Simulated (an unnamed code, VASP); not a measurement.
# CePbSe3 in two plane-wave programs, part 2 of 2

Wanted: the spread between two codes on one cell, functional and k mesh. The cell is generated by rule, not measured, and may not be a known phase. The cell is taken from a series of runs on this material, whose earlier steps may have relaxed, scaled, displaced or heated it; both programs get it as it stands.

VASP 6.6.1 and the unnamed code.

So far: Starting point; VASP: relaxation of cell and atoms, PBE.

The structure was built from a prototype and need not be the compound's stable phase.

## 3. The unnamed code: relaxation of cell and atoms, PBE

Level of this step: the unnamed code beside VASP: Kohn-Sham DFT, plane waves, PBE (unnamed code).

The unnamed code runs on its PAW soft_1 files.

The same cell, functional and mesh now go to the unnamed code, which takes its cutoff from its data sets.

Input file input.yaml:

```yaml
crystal:
  lattice:
    - [7.5024608725, 0.0, 0.0]
    - [0.0, 7.5024608725, 0.0]
    - [0.0, 0.0, 5.5636071974]
  atoms:
    - { symbol: Pb, position: [0.5, 0.0, 0.0] }
    - { symbol: Pb, position: [0.0, 0.5, 0.0] }
    - { symbol: Ce, position: [0.0, 0.0, 0.5] }
    - { symbol: Ce, position: [0.5, 0.5, 0.5] }
    - { symbol: Se, position: [0.158046382, 0.658046382, 0.5] }
    - { symbol: Se, position: [0.841953618, 0.341953618, 0.5] }
    - { symbol: Se, position: [0.341953618, 0.158046382, 0.5] }
    - { symbol: Se, position: [0.658046382, 0.841953618, 0.5] }
    - { symbol: Se, position: [0.0, 0.0, 0.0] }
    - { symbol: Se, position: [0.5, 0.5, 0.0] }
kpoints:
  mp_grid: { grid: [4, 4, 6] }
hamiltonian:
  xc: pbe
  pseudopotentials: { kind: paw, paw: { folder: soft_1 } }
scf:
  occupations: { method: fixed }
output:
  forces: true
  stress: true
  eigenvalues: true
relax:
  adjacent_minimum: "off"
  f_tol: 0.001
  max_steps: 60
  cell: { stress_tol: 0.01 }
```

On the command line:

```sh
dft run input.yaml --threads 4 --pin off --max-ram 16384MiB --backend cpu --events-out ev --progress --plain --runs-dir out
```

Numbers of over 12 decimals in the logs are rounded to 6 here.

Log:

```text
Engine: dft, aarch64-unknown-linux-gnu
Pseudopotentials: kind: paw
Pseudopotential: Pb, paw, valence charge 14, recommended cutoff 420 eV (normal), soft_1/Pb.paw
Pseudopotential: Ce, paw, valence charge 12, recommended cutoff 420 eV (normal), soft_1/Ce.paw
Pseudopotential: Se, paw, valence charge 16, recommended cutoff 420 eV (normal), soft_1/Se.paw
Functional definition: PBE
  parameter kappa = 0.804
  parameter beta = 0.066725
  exchange = pbe_x(kappa = kappa, mu = beta*pi^2/3)
  correlation = pbe_c(beta = beta)
Crystal: 10 atoms, lattice volume = 313.158 Å³
Basis set: ecut = 420 eV, 6163 PW (Γ), exchange–correlation on 108×108×80 points (8 copies of the dense FFT grid, shifted against one another)
Bands: 89, of which v1, the nominal top of the filled ones, is band 74 counted from 1 (73 counted from 0)
Symmetry: 16 space group operations
Space group: P4/mbm (ITA 127), of the structure as read, at distance tolerance 6.8e-5 Å
k-points: 24 of 96
Non-local potential: Pb, projectors of the file, l = 0: 2, l = 1: 2, l = 2: 2, l = 3: 1
Non-local potential: Ce, projectors of the file, l = 0: 3, l = 1: 2, l = 2: 2, l = 3: 3
Non-local potential: Se, projectors of the file, l = 0: 2, l = 1: 2, l = 2: 3, l = 3: 1
PAW form: soft (Blöchl's): semilocal exchange-correlation on the pseudo side does not see the compensation charge
PAW one-centre angular grid: Pb, 590 points (default); XC on 64 Gauss nodes
PAW one-centre angular grid: Ce, 590 points (default); XC on 64 Gauss nodes
PAW one-centre angular grid: Se, 590 points (default); XC on 64 Gauss nodes
Initial density: superposition of atomic densities (chi_scale 0.1, normalization cell, long waves kept (reshape's long-wave potential 0.00 eV rms))
Initial wavefunctions: pseudopotential atomic-orbital guess
Functional: x = pbe(κ = 0.804, μ = 0.219515), c = pbe(β = 0.066725)
SCF iter   1: F=—  HF=-69841.741593 eV  |F-HF|=—  |Δ(HF+E_count)|=         —  Δρ=6.87e-1  dr2=2.33e3  ethr=3.10e-3  ⟨swp⟩=4.4  Hψ=6703  notcnv=0  defer=249
preconditioner: auto → Resta (q_TF=auto, 2.408 Å⁻¹)  ε∞=6.3  [insulator: Δε(μ)=0.031 eV  Ē_g=8.385 eV  n_scr=68 (ndim 8)  ℏωp=19.2 eV  f_vac=0.011  ε∞_Penn≈6.3]
SCF iter   2: F=—  HF=-70145.199393 eV  |F-HF|=—  |Δ(HF+E_count)|=    3.03e2  Δρ=3.91e-1  dr2=7.50e2  ethr=3.10e-3  ⟨swp⟩=7.2  Hψ=9103  notcnv=0  defer=265
SCF iter   3: F=—  HF=-69944.983481 eV  |F-HF|=—  |Δ(HF+E_count)|=    2.00e2  Δρ=2.59e-1  dr2=2.65e2  ethr=3.10e-3  ⟨swp⟩=4.4  Hψ=6520  notcnv=0  defer=296
SCF iter   4: F=—  HF=-69861.141593 eV  |F-HF|=—  |Δ(HF+E_count)|=    8.38e1  Δρ=1.78e-1  dr2=1.30e2  ethr=3.10e-3  ⟨swp⟩=3.8  Hψ=4861  notcnv=0  defer=288
SCF iter   5: F=—  HF=-69827.376836 eV  |F-HF|=—  |Δ(HF+E_count)|=    3.38e1  Δρ=1.32e-1  dr2=7.35e1  ethr=3.10e-3  ⟨swp⟩=2.4  Hψ=3610  notcnv=0  defer=303
SCF iter   6: F=—  HF=-69813.705010 eV  |F-HF|=—  |Δ(HF+E_count)|=    1.37e1  Δρ=1.08e-1  dr2=4.95e1  ethr=3.10e-3  ⟨swp⟩=2.0  Hψ=3406  notcnv=0  defer=292
SCF iter   7: F=—  HF=-69797.950847 eV  |F-HF|=—  |Δ(HF+E_count)|=    1.58e1  Δρ=6.55e-2  dr2=1.74e1  ethr=3.10e-3  ⟨swp⟩=3.6  Hψ=3901  notcnv=0  defer=299
SCF iter   8: F=—  HF=-69825.375106 eV  |F-HF|=—  |Δ(HF+E_count)|=    2.74e1  Δρ=6.68e-1  dr2=2.02e3  ethr=3.10e-3  ⟨swp⟩=4.1  Hψ=5504  notcnv=0  defer=234  recentre
SCF iter   9: F=—  HF=-69832.072908 eV  |F-HF|=—  |Δ(HF+E_count)|=    6.70e0  Δρ=7.17e-1  dr2=2.31e3  ethr=3.10e-3  ⟨swp⟩=2.0  Hψ=2512  notcnv=0  defer=256
SCF iter  10: F=—  HF=-69809.033188 eV  |F-HF|=—  |Δ(HF+E_count)|=    2.30e1  Δρ=4.42e-1  dr2=9.08e2  ethr=3.10e-3  ⟨swp⟩=3.5  Hψ=3141  notcnv=0  defer=237
[...]
SCF iter  16: F=—  HF=-69794.188149 eV  |F-HF|=—  |Δ(HF+E_count)|=    2.89e0  Δρ=2.93e-2  dr2=3.35e0  ethr=3.10e-3  ⟨swp⟩=3.6  Hψ=4496  notcnv=0  defer=202
SCF iter  17: F=—  HF=-69821.167213 eV  |F-HF|=—  |Δ(HF+E_count)|=    2.70e1  Δρ=6.32e-1  dr2=1.78e3  ethr=2.26e-3  ⟨swp⟩=5.9  Hψ=7523  notcnv=2  defer=251  recentre
SCF iter  18: F=—  HF=-69801.895752 eV  |F-HF|=—  |Δ(HF+E_count)|=    1.93e1  Δρ=3.26e-1  dr2=4.85e2  ethr=2.26e-3  ⟨swp⟩=4.4  Hψ=4763  notcnv=0  defer=233
[...]
Initial wavefunctions: pseudopotential atomic-orbital guess (no wavefunctions were taken with the density)
iter 1 solved again at ethr=3.57e-8 eV; its pass at ethr=3.10e-3 eV (dr2=5.28e-5 eV) is discarded
SCF iter   1: F=—  HF=-69793.742452 eV  |F-HF|=—  |Δ(HF+E_count)|=         —  Δρ=7.50e-7  dr2=1.21e-9  ethr=3.57e-8  ⟨swp⟩=3.0  Hψ=12827  notcnv=0  defer=305
eigensolver tolerance schedule: the retry pair's looser diagonalisation over-reported the residual by 43530.62 of it (diagonalisation noise at 1.00 of the residual, at the tolerance the schedule requests for it); recorded, not acted on — ethr = c·dr2/N_el stays at c = 1.0e-1
preconditioner: auto → Resta (q_TF=auto, 2.408 Å⁻¹)  ε∞=4.5  [insulator: Δε(μ)=0.504 eV  Ē_g=10.215 eV  n_scr=68 (ndim 8)  ℏωp=19.2 eV  f_vac=0.046  ε∞_Penn≈4.5]
SCF iter   2: F=—  HF=-69793.742568 eV  |F-HF|=—  |Δ(HF+E_count)|=   1.16e-4  Δρ=1.71e-6  dr2=1.36e-8  ethr=1.00e-12  ⟨swp⟩=3.9  Hψ=5873  notcnv=0  defer=55
SCF iter   3: F=—  HF=-69793.742568 eV  |F-HF|=—  |Δ(HF+E_count)|=  9.60e-10  Δρ=2.68e-7  dr2=1.29e-10  ethr=1.00e-12  ⟨swp⟩=2.0  Hψ=3136  notcnv=0  defer=55
SCF iter   4: F=—  HF=-69793.742568 eV  |F-HF|=—  |Δ(HF+E_count)|=  5.82e-11  Δρ=2.45e-7  dr2=1.74e-10  ethr=1.00e-12  ⟨swp⟩=1.3  Hψ=2111  notcnv=0  defer=55
SCF iter   5: F=—  HF=-69793.742568 eV  |F-HF|=—  |Δ(HF+E_count)|=    0.00e0  Δρ=1.18e-7  dr2=2.93e-11  ethr=1.00e-12  ⟨swp⟩=1.0  Hψ=2087  notcnv=0  defer=55
SCF iter   6: F=-69793.742568 eV  HF=-69793.742568 eV  |F-HF|=0.00e0  |Δ(HF+E_count)|=    0.00e0  Δρ=9.41e-9  dr2=4.46e-13  ethr=1.00e-12  ⟨swp⟩=11.2  Hψ=12893  notcnv=0
SCF 3 converged in 6 iterations: F = -69793.742568 eV  dr2 = 4.46e-13
relax step   3: F+E_penalty+E_count = -69793.74256786 eV  Δ(F+E_penalty+E_count) = -5.124e-7 eV  max|allowed force component| = 3.825e-4 eV/Å  Δτ_max = 0.0000 Å  P = -0.004 GPa  Ω = 313.188 Å³  stress off target by 4.59e-3 GPa  SCF on the basis re-selected at this cell (its energy is not comparable with the rows above)  (6 SCF iters)
basis re-selected at this cell: Δ(F+E_penalty+E_count) = -5.124e-7 eV, ΔP = -0.000 GPa vs the last step (what re-selecting the basis moved, of the pressure what is left beyond the Pulay correction that the steps carried, after the strain that the cell walked since its last selection, with what the two solves' SCF thresholds leave and, on support functions, any second-order correction that the steps lacked; it is no m [...]
SCF converged after 6 iterations
Free energy (F): -69793.742568 eV
Harris-Foulkes:  -69793.742568 eV  (|F-HF|=0.00e0)
Internal energy: -69793.742568 eV  (E = F + TS)
E sigma→0 (E₀):  -69793.742568 eV
Fermi energy:    7.209606 eV
--- Per-component energies (eV) ---
  E_band       = -2632.093660
  E_kinetic    = 1710.654108
  E_local      = -20383.256841  (includes V_loc(G=0)·N_el)
  E_nonlocal   = -1301.995598
  E_hartree    = 10166.229439
  E_xc         = -1212.718856
  E_vxc        = -1157.585666  (∫ρ·V_xc dr)
  E_paw        = -44718.131863  (= ΣΔE_a)
  E_vpaw       = -1832.366288  (= ΣTr[D̂ρ^β])
  E_aug_tail   = -0.002190  (compensation charges beyond the density's cutoff)
  E_ewald      = -14054.520768
  E_smearing   = -0.000000  (= −TS)
  E_closure    = -0.000000  (closes the sum)
  Σ components = -69793.742568   (vs F -69793.742568, Δ=0.00e0)
--- Forces (eV/Å), atoms counted from 1 ---
  atom   1  Pb    -0.00000000    -0.00000000     0.00000000
  atom   2  Pb     0.00000000     0.00000000     0.00000000
  atom   3  Ce     0.00000000     0.00000000     0.00000000
  atom   4  Ce    -0.00000000    -0.00000000     0.00000000
  atom   5  Se     0.00038253     0.00038253     0.00000000
  atom   6  Se    -0.00038253    -0.00038253    -0.00000000
  atom   7  Se    -0.00038253     0.00038253     0.00000000
  atom   8  Se     0.00038253    -0.00038253     0.00000000
  atom   9  Se     0.00000000     0.00000000     0.00000000
  atom  10  Se    -0.00000000     0.00000000     0.00000000
  max |Σ_I F_I| component: 2.17e-19 eV/Å
--- Stress (GPa, compression-positive) ---
       -0.004592      -0.000000       0.000000
       -0.000000      -0.004592      -0.000000
        0.000000      -0.000000      -0.002971
  P = ⅓ Tr σ = -0.0041 GPa (-0.041 kbar)
--- Band table (eV; the first three rows and the last of 24) ---
  k-point 0: bands = [... 70 lower, 6.3002, 6.3924, 6.9748, 6.9748, 7.9131, 7.9414, 7.9816, 8.0101, ... 11 higher]
  k-point 1: bands = [... 70 lower, 6.3391, 6.3391, 6.9909, 6.9909, 7.9165, 7.9395, 7.9804, 8.0140, ... 11 higher]
  k-point 2: bands = [... 70 lower, 6.9076, 6.9076, 7.0410, 7.0410, 7.9284, 7.9357, 7.9779, 7.9996, ... 11 higher]
  k-point 23: bands = [... 70 lower, 6.5025, 6.5025, 7.2096, 7.2096, 7.7140, 7.7140, 7.9200, 7.9200, ... 11 higher]
--- Relaxed structure (2 steps of the walk, 2 accepted, 1 SCFs on fresh bases) ---
  F+E_penalty+E_count = -69793.74256786 eV   max|allowed force component| = 3.825e-4 eV/Å   (the final SCF, on the basis selected at the relaxed cell)
  cell:  # Å, volume = 313.1881 Å³
    - [7.502470, 0, 0]
    - [0, 7.502470, 0]
    - [0, 0, 5.564123]
  atoms:
    - { symbol: Pb, position: [0.5, 0, 0] }
    - { symbol: Pb, position: [0, 0.5, 0] }
    - { symbol: Ce, position: [0, 0, 0.5] }
    - { symbol: Ce, position: [0.5, 0.5, 0.5] }
    - { symbol: Se, position: [0.157982, 0.657982, 0.5] }
    - { symbol: Se, position: [0.842018, 0.342018, 0.5] }
    - { symbol: Se, position: [0.342018, 0.157982, 0.5] }
    - { symbol: Se, position: [0.657982, 0.842018, 0.5] }
    - { symbol: Se, position: [0, 0, 0] }
    - { symbol: Se, position: [0.5, 0.5, 0] }
```

Run time: 58 s. Hardware: 4 threads of Arm Neoverse V2, shared host; peak memory 1.2 GiB.

## 4. Side by side

Known differences besides the potentials themselves: fixed occupations in the unnamed code, narrow Gaussian smearing in VASP; the data sets hold 148 valence electrons in the unnamed code (on its PAW soft_1 files) and 88 in VASP; the cutoff is 420 eV in the unnamed code and 500 eV in VASP; the unnamed code adds a Pulay correction to the stress that steers its cell, VASP none. Total energies have different zeros and are not compared.

Compared:

| quantity | unnamed code | VASP | difference |
| --- | --- | --- | --- |
| volume (Å³) | 313.19 | 312.93 | +0.08 % |
| edge a after relaxation, in the typed setting (Å) | 7.503 | 7.500 | +0.03 % |
| edge c after relaxation, in the typed setting (Å) | 5.564 | 5.563 | +0.03 % |

## 5. Summary of results

* difference in volume (relaxation of cell and atoms, PBE): 0.081 %

**Reading.** The difference in volume is 0.081 % (relaxation of cell and atoms, PBE), within the 1.2 % picked in this series as the mark of a large difference, as far as the stopping tolerances let one tell. The data sets hold unlike numbers of valence electrons (148 in the unnamed code and 88 in VASP), so part of the differences may come from the potentials. How closely two codes agree says nothing of how well the functional describes the real material.

[Lines on the potential files, build, host, timing and source positions are cut from VASP's logs without a mark.]

[Logs are printed without paths, hosts, clocks, repeated set-up lines and the standing remarks that a program may print on its own settings, such as how far it seeks lower states.]

[Hosts, paths, dates, database ids (printed as entryN), source tags and the programs' standing remarks are cut or masked in the printed files.]

[VASP runs that did not converge can be left out without a line of their own.]
